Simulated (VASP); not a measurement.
Calculation: HSE06 screened hybrid, VASP's PBE PAW potentials (set 64) (plane waves; VASP).

VASP ran on this input.

**POSCAR**
```
Ga31P31
1
   11.0671092084     0.0000000000     0.0000000000
    0.0000000000    11.0671092084     0.0000000000
    0.0000000000     0.0000000000    11.0671092084
Ga P
31 31
Direct
  0.5022229056   0.0010044654   0.0009944670
  0.7513586027   0.2489493742   0.9994978325
  0.7511827534   0.9994345719   0.2487936224
  0.0003855145   0.9996005273   0.9994245973
  0.2526515257   0.2510599406   0.0016313569
  0.4988374467   0.5013438693   0.0015004067
  0.7488812459   0.7473868348   0.0014815647
  0.2524592087   0.0017823975   0.2508276244
  0.5169676064   0.2617746498   0.2620441697
  0.7377753510   0.4832161738   0.2618598660
  0.4986934132   0.0014666082   0.5011620805
  0.7375273675   0.2616957887   0.4829792756
  0.7489420068   0.0015900549   0.7472803771
  0.9990185919   0.4976236129   0.0008596662
  0.2506075361   0.7494033646   0.0005382045
  0.0006148280   0.2489589833   0.2487470288
  0.2527513007   0.5002973146   0.2530918153
  0.4997576774   0.7473152399   0.2529397667
  0.9989589685   0.0012127112   0.4975048814
  0.2529524084   0.2532953672   0.5000377678
  0.7468279636   0.7471704295   0.5000345660
  0.2506415826   0.0008576429   0.7492945755
  0.4998608602   0.2532075955   0.7470968903
  0.7468481905   0.5001341801   0.7470954193
  0.9983965831   0.7474269500   0.2509261439
  0.9983693600   0.5013133344   0.5011220418
  0.2521569606   0.7477914607   0.4977363362
  0.9984317698   0.2509903667   0.7473947370
  0.2523932673   0.4978269994   0.7475151191
  0.5019391959   0.7478344067   0.7478061851
  0.9992250670   0.7493115617   0.7491947396
  0.6264699845   0.1264136001   0.1263458723
  0.8737992550   0.3736349483   0.1262801189
  0.8736622335   0.1264249159   0.3733784337
  0.1261538955   0.1248791170   0.1246755912
  0.3787701142   0.3754865616   0.1294462246
  0.6244368241   0.6218268662   0.1289407541
  0.8752089523   0.8737302025   0.1246464903
  0.3784840981   0.1292164873   0.3753605725
  0.8708392965   0.6216311387   0.3753353846
  0.6243485702   0.1289426717   0.6216688674
  0.8706605923   0.3752990754   0.6212513402
  0.8752044311   0.1247870550   0.8736886742
  0.1250222788   0.6242475324   0.1257728235
  0.3755766964   0.8751044406   0.1258351435
  0.1242176899   0.3754789947   0.3752684330
  0.3781542085   0.6219903823   0.3789685010
  0.6245773807   0.8758111366   0.3752012586
  0.1250549119   0.1260701880   0.6240933600
  0.3783864672   0.3792143323   0.6216319568
  0.6209137588   0.6219846936   0.6218891491
  0.8740275691   0.8750235286   0.6240526328
  0.3757678566   0.1260341828   0.8750013300
  0.6246983832   0.3753744416   0.8757777709
  0.8740570463   0.6242263760   0.8749225059
  0.1249139354   0.8752080987   0.3740071865
  0.1252347292   0.6252162930   0.6251120023
  0.3746148885   0.8747889201   0.6251418489
  0.1250377085   0.3741981199   0.8749935410
  0.3746531397   0.6251775281   0.8747852453
  0.6258910080   0.8751494338   0.8750633934
  0.1250940363   0.8748699594   0.8745874680
```

File KPOINTS:
```
K-points
0
gamma
1 1 1
0 0 0
```

**INCAR**
```
SYSTEM  =  Ga31P31
PREC  =  Normal; ENCUT  =  400; LREAL  =  Auto
LASPH  =  T; ISYM  =  0; NELECT  =  249.0
EDIFF  =  1E-5; NELM  =  50; NELMIN  =  4
ALGO  =  Normal; LMAXMIX  =  4
ISMEAR  =  0; SIGMA  =  0.05
GGA  =  PE; LHFCALC  =  T; AEXX  =  0.25
HFSCREEN  =  0.2; PRECFOCK  =  Fast
ISPIN  =  2; MAGMOM  =  62*0.0484; NUPDOWN  =  3
ISIF  =  0
LWAVE  =  F; LCHARG  =  F; LORBIT  =  10
```

POTCAR, in this order: Ga P (PBE.64 set). Program: vasp_gam. Read from the step before: WAVECAR.

Output

**OUTCAR**
```
 ion  position               nearest neighbor table
   1  0.502  0.001  0.001-  32 2.40  61 2.40  45 2.41  53 2.41
   2  0.751  0.249  0.999-  43 2.39  33 2.39  32 2.39  54 2.41
   3  0.751  0.999  0.249-  38 2.39  34 2.39  32 2.39  48 2.41
   4  0.000  1.000  0.999-  62 2.39  43 2.40  38 2.40  35 2.40
   5  0.253  0.251  0.002-  53 2.39  35 2.40  59 2.41  36 2.42
   6  0.499  0.501  0.002-  37 2.39  36 2.39  60 2.39  54 2.41
   7  0.749  0.747  0.001-  55 2.40  38 2.40  61 2.41  37 2.41
   8  0.252  0.002  0.251-  45 2.39  35 2.40  56 2.41  39 2.42
   9  0.517  0.262  0.262-  32 2.44  39 2.46  36 2.47
  10  0.738  0.483  0.262-  33 2.45  37 2.47  40 2.47
  11  0.499  0.001  0.501-  41 2.39  39 2.39  58 2.39  48 2.41
  12  0.738  0.262  0.483-  34 2.45  41 2.47  42 2.47
  13  0.749  0.002  0.747-  52 2.40  43 2.40  61 2.41  41 2.41
  14  0.999  0.498  0.001-  33 2.39  59 2.40  55 2.41  44 2.41
  15  0.251  0.749  0.001-  60 2.39  45 2.40  44 2.40  62 2.41
  16  0.001  0.249  0.249-  35 2.39  33 2.39  34 2.39  46 2.41
  17  0.253  0.500  0.253-  47 2.38  36 2.39  46 2.40  44 2.42
  18  0.500  0.747  0.253-  47 2.38  37 2.39  48 2.40  45 2.42
  19  0.999  0.001  0.498-  34 2.39  56 2.40  49 2.41  52 2.41
  20  0.253  0.253  0.500-  50 2.38  39 2.39  46 2.40  49 2.42
  21  0.747  0.747  0.500-  51 2.38  40 2.39  48 2.40  52 2.42
  22  0.251  0.001  0.749-  58 2.39  49 2.40  53 2.40  62 2.41
  23  0.500  0.253  0.747-  50 2.38  41 2.39  54 2.40  53 2.42
  24  0.747  0.500  0.747-  51 2.38  42 2.39  54 2.40  55 2.42
  25  0.998  0.747  0.251-  44 2.40  38 2.40  56 2.41  40 2.41
  26  0.998  0.501  0.501-  40 2.39  42 2.39  57 2.39  46 2.41
  27  0.252  0.748  0.498-  47 2.37  58 2.41  57 2.41  56 2.42
  28  0.998  0.251  0.747-  49 2.40  43 2.40  59 2.41  42 2.42
  29  0.252  0.498  0.748-  50 2.37  60 2.41  57 2.41  59 2.42
  30  0.502  0.748  0.748-  51 2.37  60 2.41  58 2.41  61 2.42
  31  0.999  0.749  0.749-  57 2.39  55 2.40  52 2.40  62 2.41
  32  0.626  0.126  0.126-   3 2.39   2 2.39   1 2.40   9 2.44
  33  0.874  0.374  0.126-   2 2.39  16 2.39  14 2.39  10 2.45
  34  0.874  0.126  0.373-   3 2.39  16 2.39  19 2.39  12 2.45
  35  0.126  0.125  0.125-  16 2.39   8 2.40   5 2.40   4 2.40
  36  0.379  0.375  0.129-   6 2.39  17 2.39   5 2.42   9 2.47
  37  0.624  0.622  0.129-   6 2.39  18 2.39   7 2.41  10 2.47
  38  0.875  0.874  0.125-   3 2.39  25 2.40   7 2.40   4 2.40
  39  0.378  0.129  0.375-  11 2.39  20 2.39   8 2.42   9 2.46
  40  0.871  0.622  0.375-  26 2.39  21 2.39  25 2.41  10 2.47
  41  0.624  0.129  0.622-  11 2.39  23 2.39  13 2.41  12 2.47
  42  0.871  0.375  0.621-  26 2.39  24 2.39  28 2.42  12 2.47
  43  0.875  0.125  0.874-   2 2.39  28 2.40  13 2.40   4 2.40
  44  0.125  0.624  0.126-  25 2.40  15 2.40  14 2.41  17 2.42
  45  0.376  0.875  0.126-   8 2.39  15 2.40   1 2.41  18 2.42
  46  0.124  0.375  0.375-  17 2.40  20 2.40  16 2.41  26 2.41
  47  0.378  0.622  0.379-  27 2.37  18 2.38  17 2.38
  48  0.625  0.876  0.375-  18 2.40  21 2.40   3 2.41  11 2.41
  49  0.125  0.126  0.624-  28 2.40  22 2.40  19 2.41  20 2.42
  50  0.378  0.379  0.622-  29 2.37  20 2.38  23 2.38
  51  0.621  0.622  0.622-  30 2.37  21 2.38  24 2.38
  52  0.874  0.875  0.624-  13 2.40  31 2.40  19 2.41  21 2.42
  53  0.376  0.126  0.875-   5 2.39  22 2.40   1 2.41  23 2.42
  54  0.625  0.375  0.876-  24 2.40  23 2.40   2 2.41   6 2.41
  55  0.874  0.624  0.875-   7 2.40  31 2.40  14 2.41  24 2.42
  56  0.125  0.875  0.374-  19 2.40   8 2.41  25 2.41  27 2.42
  57  0.125  0.625  0.625-  31 2.39  26 2.39  27 2.41  29 2.41
  58  0.375  0.875  0.625-  22 2.39  11 2.39  27 2.41  30 2.41
  59  0.125  0.374  0.875-  14 2.40   5 2.41  28 2.41  29 2.42
  60  0.375  0.625  0.875-  15 2.39   6 2.39  29 2.41  30 2.41
  61  0.626  0.875  0.875-   1 2.40   7 2.41  13 2.41  30 2.42
  62  0.125  0.875  0.875-   4 2.39  31 2.41  22 2.41  15 2.41
 Subroutine IBZKPT returns following result:
 Found      1 irreducible k-points:

 Following reciprocal coordinates:
            Coordinates               Weight
  0.000000  0.000000  0.000000      1.000000
 Subroutine IBZKPT_HF returns following result:
   k-points           NKPTS =      1   k-points in BZ     NKDIM =      1   number of bands    NBANDS=    158
   number of dos      NEDOS =    301   number of ions     NIONS =     62
   total plane-waves  NPLWV = 157464
   dimension x,y,z NGX =    54 NGY =   54 NGZ =   54
   dimension x,y,z NGXF=   108 NGYF=  108 NGZF=  108
...
```

OSZICAR:
```
       N       E                     dE             d eps       ncg     rms          rms(c)
DAV:   1    -0.322435241496E+03   -0.32244E+03   -0.16675E+01   632   0.107E+01    0.104E+01
DAV:   2    -0.322636305247E+03   -0.20106E+00   -0.66779E-01   716   0.136E+00    0.687E+00
DAV:   3    -0.322621467419E+03    0.14838E-01   -0.11130E-01   708   0.618E-01    0.400E+00
DAV:   4    -0.322610557487E+03    0.10910E-01   -0.45322E-02   700   0.376E-01    0.223E+00
DAV:   5    -0.322606734432E+03    0.38231E-02   -0.71527E-03   720   0.141E-01    0.129E+00
DAV:   6    -0.322605029571E+03    0.17049E-02   -0.22627E-03   714   0.749E-02    0.724E-01
DAV:   7    -0.322604614836E+03    0.41474E-03   -0.17368E-03   706   0.542E-02    0.389E-01
DAV:   8    -0.322604637466E+03   -0.22630E-04   -0.13002E-03   714   0.376E-02    0.213E-01
DAV:   9    -0.322604761514E+03   -0.12405E-03   -0.11457E-03   714   0.335E-02    0.121E-01
DAV:  10    -0.322604905180E+03   -0.14367E-03   -0.10196E-03   720   0.312E-02    0.735E-02
DAV:  11    -0.322605036568E+03   -0.13139E-03   -0.86690E-04   722   0.279E-02    0.535E-02
DAV:  12    -0.322605144920E+03   -0.10835E-03   -0.72115E-04   682   0.252E-02    0.451E-02
DAV:  13    -0.322605230246E+03   -0.85326E-04   -0.59412E-04   706   0.234E-02    0.403E-02
DAV:  14    -0.322605295756E+03   -0.65510E-04   -0.47579E-04   682   0.213E-02    0.363E-02
DAV:  15    -0.322605344895E+03   -0.49139E-04   -0.37260E-04   690   0.193E-02    0.328E-02
DAV:  16    -0.322605380992E+03   -0.36097E-04   -0.28386E-04   664   0.171E-02    0.292E-02
DAV:  17    -0.322605407005E+03   -0.26013E-04   -0.21338E-04   658   0.151E-02    0.258E-02
DAV:  18    -0.322605425497E+03   -0.18492E-04   -0.15717E-04   642   0.132E-02    0.226E-02
DAV:  19    -0.322605438407E+03   -0.12910E-04   -0.11393E-04   588   0.115E-02    0.196E-02
DAV:  20    -0.322605447343E+03   -0.89357E-05   -0.81738E-05   568   0.990E-03
   1 F= -.32260545E+03 E0= -.32260545E+03  d E =-.643143E-09  mag=     3.0000
```

File OUTCAR:
```
------------------------ aborting loop because EDIFF is reached ----------------------------------------
  volume of cell :     1355.51
      direct lattice vectors                 reciprocal lattice vectors
    11.067109208  0.000000000  0.000000000     0.090357832  0.000000000  0.000000000
     0.000000000 11.067109208  0.000000000     0.000000000  0.090357832  0.000000000
     0.000000000  0.000000000 11.067109208     0.000000000  0.000000000  0.090357832
  FREE ENERGIE OF THE ION-ELECTRON SYSTEM (eV)
  ---------------------------------------------------
  free  energy   TOTEN  =      -322.6054473431 eV

  energy  without entropy=     -322.6054473424  energy(sigma->0) =     -322.60544734

  exchange ACFDT corr.  =         0.00000000  see jH, gK, PRB 81, 115126

 total charge

# of ion       s       p       d       tot
------------------------------------------
    1        1.091   1.254   0.164   2.509
    2        1.079   1.287   0.171   2.537
    3        1.079   1.288   0.171   2.537
    4        1.079   1.274   0.167   2.519
    5        1.088   1.254   0.163   2.505
    6        1.079   1.287   0.170   2.536
    7        1.082   1.262   0.166   2.509
    8        1.087   1.257   0.164   2.508
    9        1.106   0.988   0.113   2.207
   10        1.185   0.988   0.106   2.278
   11        1.079   1.287   0.170   2.536
   12        1.169   0.988   0.107   2.264
   13        1.082   1.261   0.165   2.509
   14        1.090   1.257   0.165   2.512
   15        1.078   1.274   0.167   2.519
   16        1.078   1.288   0.172   2.539
   17        1.082   1.271   0.168   2.521
   18        1.082   1.271   0.168   2.521
   19        1.091   1.255   0.165   2.511
   20        1.082   1.271   0.168   2.520
   21        1.082   1.271   0.168   2.520
   22        1.078   1.274   0.167   2.519
   23        1.082   1.270   0.168   2.520
   24        1.082   1.270   0.167   2.520
   25        1.085   1.256   0.164   2.506
   26        1.079   1.287   0.170   2.536
   27        1.085   1.273   0.166   2.525
   28        1.086   1.254   0.164   2.505
   29        1.086   1.272   0.166   2.524
   30        1.084   1.271   0.166   2.521
   31        1.078   1.273   0.167   2.519
   32        1.014   1.523   0.000   2.536
   33        1.017   1.521   0.000   2.538
   34        1.016   1.522   0.000   2.538
   35        1.010   1.533   0.000   2.543
   36        1.015   1.512   0.000   2.527
   37        1.014   1.518   0.000   2.532
   38        1.010   1.533   0.000   2.543
   39        1.014   1.515   0.000   2.529
   40        1.016   1.511   0.000   2.528
   41        1.014   1.519   0.000   2.533
   42        1.017   1.509   0.000   2.526
   43        1.010   1.533   0.000   2.543
   44        1.014   1.521   0.000   2.534
   45        1.015   1.520   0.000   2.535
   46        1.008   1.533   0.000   2.540
   47        1.045   1.445   0.000   2.490
   48        1.008   1.533   0.000   2.540
   49        1.014   1.520   0.000   2.534
   50        1.045   1.445   0.000   2.490
   51        1.046   1.443   0.000   2.489
   52        1.014   1.520   0.000   2.534
   53        1.015   1.520   0.000   2.535
   54        1.008   1.532   0.000   2.540
   55        1.014   1.520   0.000   2.534
   56        1.022   1.510   0.000   2.532
   57        1.008   1.534   0.000   2.542
   58        1.009   1.534   0.000   2.543
   59        1.022   1.510   0.000   2.532
   60        1.009   1.534   0.000   2.543
   61        1.021   1.513   0.000   2.534
   62        1.009   1.531   0.000   2.541
--------------------------------------------------
tot         65.284  85.503   5.004 155.791

 magnetization (x)

# of ion       s       p       d       tot
------------------------------------------
    1       -0.005   0.008   0.003   0.007
    2       -0.001   0.001   0.001   0.001
    3       -0.001   0.001   0.001   0.000
    4       -0.001  -0.001   0.001  -0.001
    5        0.001  -0.003   0.001  -0.002
    6       -0.001  -0.001   0.001  -0.001
    7       -0.001   0.007   0.004   0.010
    8        0.000  -0.002   0.001  -0.001
    9       -0.016  -0.025   0.005  -0.037
   10        0.149   0.090  -0.001   0.238
   11       -0.001  -0.001   0.001  -0.001
   12        0.119   0.072  -0.000   0.190
   13       -0.001   0.006   0.003   0.009
   14       -0.000   0.018   0.005   0.023
   15       -0.001  -0.003   0.001  -0.003
   16       -0.002   0.000   0.002   0.001
   17       -0.003   0.010   0.007   0.013
   18       -0.004   0.009   0.007   0.012
   19       -0.001   0.016   0.005   0.020
   20       -0.003   0.009   0.007   0.013
   21       -0.003   0.009   0.006   0.013
   22       -0.001  -0.002   0.001  -0.003
   23       -0.004   0.009   0.007   0.012
...
```
(Selected blocks of OUTCAR.)

The cell is charged, with a uniform compensating background. The supercell is sampled at Γ alone, which is coarse: total energies, pressure and levels can be off, energies of defects by several tenths of an eV.

The cell is a supercell with a defect, built from GaP (zinc blende): vac_Ga-vac_P, charge -1. NUPDOWN holds the total moment at 3 μB, a high-spin state. Its highest filled spin-up level (3.81 eV) lies above the lowest empty spin-down level (3.06 eV), so a state of lower spin may well be lower in energy. The cell's shape comes from a PBE relaxation.
